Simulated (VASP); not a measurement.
Here is the system:

```
CELL_PARAMETERS angstrom
      4.39226     0.00000     0.00000
      0.00000     4.39226     0.00000
      0.00000     0.00000     2.89348
ATOMIC_POSITIONS crystal
  Cr 0.00000 0.00000 0.00000
  Cr 0.50000 0.50000 0.50000
  O  0.30343 0.30343 0.00000
  O  0.80343 0.19657 0.50000
  O  0.19657 0.80343 0.50000
  O  0.69657 0.69657 0.00000
```
Starting moments (μB, in the order of the record's atoms Cr Cr O O O O): 2.1 2.1 -0.1 -0.1 -0.1 -0.1.

The numbers are results of PBEsol GGA, VASP's PBE PAW potentials (set 64) (plane waves; VASP 6.6.1), not measurements. Numerical set-up: 600 eV cut-off, 10×10×16 Γ-centred mesh, first-order Methfessel-Paxton smearing of 0.10 eV, potentials Cr_pv O.

Each row applies one change to this cell, which was relaxed at other settings and keeps the small stress of the first row; at a fixed cut-off the stress holds a Pulay part, so it need not integrate to ΔE exactly. Stress is in GPa, positive when the cell is compressed.

```tsv
change	ΔE (meV/atom)	σxx	σyy	σzz	largest shear component, with its sign (GPa)	largest force (eV/Å)	moment (μB)
none	0.0	-0.20	-0.20	-0.51	0.00	0.018	4.00
biaxial strain of +0.5 % in the xy plane	0.6	-2.92	-2.92	-2.35	0.00	0.002	4.00
biaxial strain of -0.5 % in the xy plane with the ions relaxed	1.0	2.63	2.63	1.29	0.00	0.002	4.00
biaxial strain of +1.0 % in the xy plane with the ions relaxed	2.8	-5.47	-5.47	-4.02	0.00	0.002	4.00
biaxial strain of -1.0 % in the xy plane with the ions relaxed	3.7	5.65	5.65	3.28	0.00	0.004	4.00
biaxial strain of +1.5 % in the xy plane with the ions relaxed	6.4	-7.83	-7.83	-5.57	0.00	0.001	4.00
biaxial strain of -1.5 % in the xy plane with the ions relaxed	8.1	8.85	8.85	5.44	0.00	0.000	4.00
biaxial strain of +2.0 % in the xy plane with the ions relaxed	11.4	-10.07	-10.07	-7.04	0.00	0.001	4.00
biaxial strain of -2.0 % in the xy plane with the ions relaxed	14.4	12.20	12.20	7.69	0.00	0.000	4.00
biaxial strain of +2.5 % in the xy plane with the ions relaxed	17.8	-12.13	-12.13	-8.41	0.00	0.000	4.00
biaxial strain of -2.5 % in the xy plane with the ions relaxed	22.6	15.73	15.73	10.07	0.00	0.000	4.00
biaxial strain of +3.0 % in the xy plane with the ions relaxed	25.3	-14.04	-14.04	-9.69	0.00	0.002	4.00
biaxial strain of -3.0 % in the xy plane with the ions relaxed	32.9	19.44	19.44	12.60	0.00	0.000	4.00
```

Failed runs are left out, and for metals the shear rows, which the mesh's noise covers.

The compound is CrO2 in the rutile structure. The spin order is the one that the start imposed; others were not tried in this run.
